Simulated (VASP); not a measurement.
Calculation: PBEsol GGA, VASP's PBE PAW potentials (set 64) (plane waves; VASP).

The input files of a VASP run:

POSCAR:
```
Sb
1
   -2.9787493641     2.9787493641     1.5905957965
    2.9787493641    -2.9787493641     1.5905957965
    2.9787493641     2.9787493641    -1.5905957965
Sb
2
Direct
  0.7500000000   0.2500000000   0.5000000000
  0.0000000000   0.0000000000   0.0000000000
```

**KPOINTS**
```
k-points along high-symmetry lines
11
Line-mode
Reciprocal
  0.000000   0.000000   0.000000 ! GAMMA
  0.000000   0.000000   0.500000 ! X

  0.000000   0.000000   0.500000 ! X
 -0.500000   0.500000   0.500000 ! M

 -0.500000   0.500000   0.500000 ! M
  0.000000   0.000000   0.000000 ! GAMMA

  0.000000   0.000000   0.000000 ! GAMMA
  0.324423   0.324423  -0.324423 ! Z

 -0.324423   0.675577   0.324423 ! Z_0
 -0.500000   0.500000   0.500000 ! M

  0.000000   0.000000   0.500000 ! X
  0.250000   0.250000   0.250000 ! P

  0.250000   0.250000   0.250000 ! P
  0.000000   0.500000   0.000000 ! N

  0.000000   0.500000   0.000000 ! N
  0.000000   0.000000   0.000000 ! GAMMA
```

**INCAR**
```
ALGO  =  Normal
EDIFF  =  1E-7
ENCUT  =  400
GGA  =  PS
ICHARG  =  11
ISMEAR  =  0
LASPH  =  .TRUE.
LCHARG  =  .FALSE.
LMAXMIX  =  4
LORBIT  =  11
LREAL  =  .FALSE.
LWAVE  =  .FALSE.
NELM  =  100
PREC  =  Accurate
SIGMA  =  0.05
SYSTEM  =  Sb
```

POTCAR, in this order: Sb (PBE.64 set). Program: vasp_std. Read from the step before: CHGCAR.

What VASP printed:

**OSZICAR**
```
       N       E                     dE             d eps       ncg     rms          rms(c)
DAV:   1     0.236084069639E+02    0.23608E+02   -0.29720E+03  1584   0.663E+02
DAV:   2    -0.862262672587E+01   -0.32231E+02   -0.31237E+02  2385   0.109E+02
DAV:   3    -0.963727791729E+01   -0.10147E+01   -0.99552E+00  1914   0.213E+01
DAV:   4    -0.964544652442E+01   -0.81686E-02   -0.81603E-02  1850   0.216E+00
DAV:   5    -0.964551046936E+01   -0.63945E-04   -0.63942E-04  1808   0.198E-01
DAV:   6    -0.964551131415E+01   -0.84479E-06   -0.84490E-06  1902   0.210E-02
DAV:   7    -0.964551132957E+01   -0.15424E-07   -0.15093E-07  1821   0.246E-03
   1 F= -.96455113E+01 E0= -.96449908E+01  d E =-.104105E-02
```

**OUTCAR**
```
 val. band max:        8.6256013184   @ k =   0.1000   0.4000   0.1000

 cond. band min:       8.6665148191   @ k =   0.1750   0.1750   0.3250



 k-point     1 :       0.0000    0.0000    0.0000
  band No.  band energies     occupation
      1      -4.9969      2.00000
      2       0.8349      2.00000
      3       4.2418      2.00000
      4       4.2418      2.00000
      5       9.8276      0.00000
      6      11.4796      0.00000
      7      11.4796      0.00000
      8      12.1996      0.00000
      9      12.3205      0.00000

 k-point     2 :       0.0000    0.0000    0.0500
  band No.  band energies     occupation
      1      -4.9767      2.00000
      2       0.7385      2.00000
      3       4.2652      2.00000
      4       4.3096      2.00000
      5       9.9160      0.00000
      6      11.2689      0.00000
      7      11.3633      0.00000
      8      12.2743      0.00000
      9      12.3048      0.00000

 k-point     3 :       0.0000    0.0000    0.1000
  band No.  band energies     occupation
      1      -4.9160      2.00000
      2       0.4753      2.00000
      3       4.3354      2.00000
      4       4.4905      2.00000
      5      10.1772      0.00000
      6      10.8159      0.00000
      7      11.0499      0.00000
      8      12.2604      0.00000
      9      12.3512      0.00000

 k-point     4 :       0.0000    0.0000    0.1500
  band No.  band energies     occupation
      1      -4.8152      2.00000
      2       0.0997      2.00000
      3       4.4522      2.00000
      4       4.7407      2.00000
      5      10.2732      0.00000
      6      10.6001      0.00000
      7      10.6117      0.00000
      8      12.1943      0.00000
      9      12.3516      0.00000

 k-point     5 :       0.0000    0.0000    0.2000
  band No.  band energies     occupation
      1      -4.6743      2.00000
      2      -0.3394      2.00000
      3       4.6151      2.00000
      4       5.0270      2.00000
...
```

This crystal is a metal here: bands cross the Fermi level along the path. The "val. band max" and "cond. band min" are only the nearest sampled levels below and above it, not the edges of a gap.

The density is held fixed in this step, so its total energy and stress have no physical meaning. Unless said otherwise, spin-orbit coupling is left out, though it shifts the bands of the heavy elements here.

The structure was generated: Sb was put into the beta-Sn type (I4_1/amd), which need not be its known phase. It was relaxed first.
